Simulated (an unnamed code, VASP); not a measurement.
# WSeS in two plane-wave programs

One calculation is typed for both programs; each brings its own data sets. How far apart do they land? The cell is taken from a series of runs on this material, whose earlier steps may have relaxed, scaled, displaced or heated it; both programs get it as it stands.

Program: the unnamed code. Level of theory: plane waves, with VASP 6.6.1 beside it; LDA, spin-orbit coupling. Results are calculated unless marked as measured.

## 1. Starting point

The cell holds 6 atoms: 2 W, 2 S and 2 Se. Its edges and angles: a = 3.186 Å, b = 3.186 Å, c = 42.100 Å, α = 90.0°, β = 90.0°, γ = 120.0°. Vacuum lies along c.

## 2. VASP: single point, LDA, spin-orbit coupling

A single point takes one fixed geometry, so differences don't come from the geometry; what else differs is listed under the comparison.

Lines of VASP's logs that name or quote its potential files are left out.

File INCAR:

```
SYSTEM = WSeS
PREC = Accurate
ENCUT = 520
EDIFF = 1E-06
NELM = 200
ISMEAR = -1
SIGMA = 0.02
LREAL = .FALSE.
ALGO = Normal
GGA = PW92
LNONCOLLINEAR = .TRUE.
MAGMOM = 0 0 0 0 0 0 0 0 0 0 0 0 0 0 0 0 0 0
NBANDS = 48
GGA_COMPAT = .FALSE.
LASPH = .TRUE.
LSORBIT = .TRUE.
LMAXMIX = 4
LORBIT = 11
LWAVE = .FALSE.
LCHARG = .FALSE.
ISIF = 2
LDIPOL = .TRUE.
IDIPOL = 3
DIPOL = 0.5 0.5 0.501
LVHAR = .TRUE.
EFERMI = MIDGAP
NELMDL = -8
KPAR = 2
```

File POSCAR:

```
WSeS
1.0
    3.1864579694      0.0000000000      0.0000000000
   -1.5932289847      2.7595535496      0.0000000000
    0.0000000000      0.0000000000     42.1000000000
W S Se
2 2 2
Direct
    0.3333333333      0.6666666667      0.4279792488
    0.6666666666      0.3333333334      0.5760934830
    0.6666666666      0.3333333334      0.4643097238
    0.3333333333      0.6666666667      0.6123482124
    0.6666666666      0.3333333334      0.3876517876
    0.3333333333      0.6666666667      0.5356892960
```

File KPOINTS:

```
Automatic mesh
0
Gamma
9 9 1
0 0 0
```

The projector-augmented-wave data sets are W, S and Se (LDA family, release 64).

Run with:

```sh
$ mpirun -np 2 vasp_ncl
```

Numbers of over 12 decimals in the logs are rounded to 6 here.

What it wrote:

```text
[banner, memory and clock lines left out]
running    2 mpi-ranks, on    1 nodes
 distrk:  each k-point on    1 cores,    2 groups
 distr:  one band on    1 cores,    1 groups

 POSCAR found type information on POSCAR W S Se
 POSCAR found :  3 types and       6 ions
|                                                                             |
|               ----> ADVICE to this user running VASP <----                  |
|                                                                             |
|     You enforced a specific xc type in the INCAR file but a different       |
|     [... a line on the potential file left out ...]
|     I HOPE YOU KNOW WHAT YOU ARE DOING!                                     |
|                                                                             |

 LDA part: xc-table for (Slater(with rela. corr.)+PW92), standard interpolation
 POSCAR, INCAR and KPOINTS ok, starting setup
 FFT: planning ... GRIDC
 FFT: planning ... GRID_SOFT
 FFT: planning ... GRID
 WAVECAR not read
 entering main loop
       N       E                     dE             d eps       ncg     rms          rms(c)
DAV:   1     0.291022724552E+03    0.29102E+03   -0.12329E+04  1888   0.112E+03
DAV:   2    -0.806297391667E+01   -0.29909E+03   -0.28555E+03  2696   0.224E+02
DAV:   3    -0.517235158439E+02   -0.43661E+02   -0.43256E+02  2248   0.946E+01
DAV:   4    -0.531713998035E+02   -0.14479E+01   -0.14364E+01  2440   0.206E+01
DAV:   5    -0.532204278009E+02   -0.49028E-01   -0.48896E-01  2680   0.343E+00
DAV:   6    -0.532216942867E+02   -0.12665E-02   -0.12655E-02  2480   0.596E-01
DAV:   7    -0.532217664055E+02   -0.72119E-04   -0.72105E-04  2816   0.123E-01
DAV:   8    -0.532217682492E+02   -0.18436E-05   -0.18431E-05  2368   0.191E-02    0.373E+01
DAV:   9    -0.512763165006E+02    0.19455E+01   -0.73606E+00  2536   0.148E+01    0.163E+01
DAV:  10    -0.510043180089E+02    0.27200E+00   -0.32549E+00  2328   0.100E+01    0.773E+00
DAV:  11    -0.508807990633E+02    0.12352E+00   -0.44221E-01  2352   0.437E+00    0.174E+00
DAV:  12    -0.508723410208E+02    0.84580E-02   -0.79246E-02  2472   0.152E+00    0.843E-01
DAV:  13    -0.508690540523E+02    0.32870E-02   -0.12784E-02  2512   0.679E-01    0.445E-01
DAV:  14    -0.508685860331E+02    0.46802E-03   -0.39465E-03  2304   0.323E-01    0.201E-01
[...]
DAV:  22    -0.508691078358E+02   -0.10683E-03   -0.86734E-06  1904   0.816E-03    0.349E-03
DAV:  23    -0.508691188375E+02   -0.11002E-04   -0.62946E-07  1776   0.269E-03    0.285E-03
DAV:  24    -0.508691375158E+02   -0.18678E-04   -0.23595E-07  1440   0.196E-03    0.179E-03
DAV:  25    -0.508691601540E+02   -0.22638E-04   -0.61721E-07  1584   0.231E-03    0.113E-03
DAV:  26    -0.508691670554E+02   -0.69014E-05   -0.20029E-07  1544   0.139E-03    0.138E-03
DAV:  27    -0.508691719439E+02   -0.48885E-05   -0.73611E-08  1360   0.102E-03    0.844E-04
DAV:  28    -0.508691747523E+02   -0.28084E-05   -0.69952E-08  1360   0.779E-04    0.430E-04
DAV:  29    -0.508691754820E+02   -0.72971E-06   -0.14374E-08  1200   0.445E-04
   1 F= -.50869175E+02 E0= -.50869175E+02  d E =-.308761E-11  mag=    -0.0000     0.0000     0.0000
```

Parts of OUTCAR (step 2):

```text
ion  position               nearest neighbor table
   1  0.333  0.667  0.428-   3 2.39   3 2.39   3 2.39   5 2.50   5 2.50   5 2.50
   2  0.667  0.333  0.576-   4 2.39   4 2.39   4 2.39   6 2.51   6 2.51   6 2.51
   3  0.667  0.333  0.464-   1 2.39   1 2.39   1 2.39
   4  0.333  0.667  0.612-   2 2.39   2 2.39   2 2.39
   5  0.667  0.333  0.388-   1 2.50   1 2.50   1 2.50
   6  0.333  0.667  0.536-   2 2.51   2 2.51   2 2.51

  LATTYP: Found a hexagonal cell.
 ALAT       =     3.1864579694
 C/A-ratio  =    13.2121623459

 Subroutine GETGRP returns: Found  6 space group operations
 (whereof  6 operations were pure point group operations)

The static configuration has the point symmetry C_3v.

 Found     19 irreducible k-points:

   k-points           NKPTS =     19   k-points in BZ     NKDIM =     19   number of bands    NBANDS=     48

   dimension x,y,z NGX =    24 NGY =   24 NGZ =  320
   dimension x,y,z NGXF=    48 NGYF=   48 NGZF=  640

   ENCUT  =  520.0 eV  38.22 Ry    6.18 a.u.   5.92  5.92 78.28*2*pi/ulx,y,z

   NELECT =      36.0000    total number of electrons

 k-points in reciprocal lattice and weights: Automatic mesh
   0.00000000  0.00000000  0.00000000       0.012
   0.11111111  0.00000000  0.00000000       0.037
  -0.11111111  0.00000000  0.00000000       0.037
   0.22222222 -0.00000000  0.00000000       0.037
  -0.22222222  0.00000000  0.00000000       0.037
   0.33333333  0.00000000  0.00000000       0.037
  -0.33333333  0.00000000  0.00000000       0.037
   0.44444444 -0.00000000  0.00000000       0.037
  -0.44444444  0.00000000  0.00000000       0.037
[...]
-0.33333333 -0.22222222  0.00000000       0.074
   0.33333333  0.33333333  0.00000000       0.025

 dipolmoment           0.000000      0.000000      0.062256 electrons x Angstroem

 average (electrostatic) potential at core
       1 -48.4166       2 -47.8223       3 -94.4189       4 -93.7964       5 -66.8568
       6 -66.2749

 E-fermi :  -1.3382

 k-point     1 :       0.0000    0.0000    0.0000
  band No.  band energies     occupation
    ...
     32      -3.1047      1.00000
     33      -2.5697      1.00000
     34      -2.5697      1.00000
     35      -1.8616      1.00000
     36      -1.8616      1.00000
     37       0.3867      0.00000
     38       0.3867      0.00000
     39       0.4847      0.00000
     40       0.4847      0.00000
     41       0.7463      0.00000
    ...

 k-point     2 :       0.1111    0.0000    0.0000
  band No.  band energies     occupation
    ...
     32      -3.2428      1.00000
     33      -2.6170      1.00000
     34      -2.5711      1.00000
     35      -2.1105      1.00000
     36      -2.0878      1.00000
     37       0.0306      0.00000
     38       0.0840      0.00000
     39       0.2859      0.00000
     40       0.3802      0.00000
     41       0.4705      0.00000
    ...

 k-point     3 :      -0.1111    0.0000    0.0000
  band No.  band energies     occupation
    ...
     32      -3.2428      1.00000
     33      -2.6170      1.00000
     34      -2.5711      1.00000
     35      -2.1105      1.00000
     36      -2.0878      1.00000
     37       0.0306      0.00000
     38       0.0840      0.00000
     39       0.2859      0.00000
     40       0.3802      0.00000
     41       0.4705      0.00000
    ...

  Total       -0.1869261     -0.1869261     -0.0580334      0.0000000     -0.0000000     -0.0000000
  in kB       -0.8090053     -0.8090053     -0.2511651      0.0000000     -0.0000000     -0.0000000
  external PRESSURE =      -0.6230586 kB  Pullay stress =       0.0000000 kB

  energy-cutoff  :      520.00
  volume of cell :      370.19
      direct lattice vectors                 reciprocal lattice vectors
     3.186457969  0.000000000  0.000000000     0.313828084  0.181188729  0.000000000
    -1.593228985  2.759553550  0.000000000     0.000000000  0.362377458  0.000000000
     0.000000000  0.000000000 42.100000000     0.000000000  0.000000000  0.023752969

 POSITION                                       TOTAL-FORCE (eV/Angst)
 -----------------------------------------------------------------------------------
     -0.00000      1.83970     18.01793         0.000000     -0.000000      0.038255
      1.59323      0.91985     24.25354         0.000000     -0.000000      0.042318
      1.59323      0.91985     19.54744        -0.000000      0.000000     -0.023530
     -0.00000      1.83970     25.77986         0.000000      0.000000     -0.025414
      1.59323      0.91985     16.32014        -0.000000     -0.000000     -0.014897
     -0.00000      1.83970     22.55252         0.000000     -0.000000     -0.016733
 -----------------------------------------------------------------------------------
    total drift:                                0.000000     -0.000000     -0.000200

  FREE ENERGIE OF THE ION-ELECTRON SYSTEM (eV)
  ---------------------------------------------------
  free  energy   TOTEN  =       -50.8691754820 eV

  energy  without entropy=      -50.8691754820  energy(sigma->0) =      -50.86917548

 vacuum level on the upper side and lower side of the slab         4.001         2.720

 Spin-Orbit-Coupling matrix elements
 Ion:    1  E_soc:     -0.3282203
 Ion:    2  E_soc:     -0.3284442
 Ion:    3  E_soc:     -0.0031865
 Ion:    4  E_soc:     -0.0031822
 Ion:    5  E_soc:     -0.0452530
 Ion:    6  E_soc:     -0.0456404

 total charge
# of ion       s       p       d       tot
------------------------------------------
    1        0.561   0.697   4.302   5.561
    2        0.562   0.698   4.302   5.561
    3        1.356   2.356   0.000   3.713
    4        1.355   2.361   0.000   3.716
    5        1.481   2.375   0.075   3.931
    6        1.483   2.369   0.077   3.928
--------------------------------------------------
tot          6.798  10.856   8.756  26.410

 magnetization (x)
# of ion       s       p       d       tot
------------------------------------------
    1        0.000   0.000   0.000   0.000
    2        0.000   0.000   0.000   0.000
    3        0.000   0.000   0.000   0.000
    4        0.000   0.000   0.000   0.000
    5        0.000   0.000   0.000   0.000
    6        0.000   0.000  -0.000  -0.000
--------------------------------------------------
tot          0.000   0.000   0.000   0.000

 magnetization (y)
# of ion       s       p       d       tot
------------------------------------------
    1        0.000   0.000   0.000   0.000
    2        0.000   0.000   0.000   0.000
    3        0.000   0.000   0.000   0.000
    4        0.000   0.000   0.000   0.000
    5        0.000   0.000   0.000   0.000
    6       -0.000   0.000   0.000  -0.000
--------------------------------------------------
tot          0.000   0.000   0.000   0.000

 magnetization (z)
# of ion       s       p       d       tot
------------------------------------------
    1        0.000   0.000   0.000   0.000
    2        0.000   0.000   0.000   0.000
    3        0.000   0.000   0.000   0.000
    4        0.000   0.000   0.000   0.000
    5       -0.000   0.000  -0.000   0.000
    6        0.000  -0.000   0.000  -0.000
--------------------------------------------------
tot          0.000   0.000   0.000   0.000

[... 3 further parts left out ...]
```

(Continued in part 2 of 2.)

[Lines on the potential files, build, host, timing and source positions are cut from VASP's logs without a mark.]

[Logs are printed without paths, hosts, clocks, repeated set-up lines and the standing remarks that a program may print on its own settings, such as how far it seeks lower states.]

[Hosts, paths, dates, database ids (printed as entryN), source tags and the programs' standing remarks are cut or masked in the printed files.]

[VASP runs that did not converge can be left out without a line of their own.]
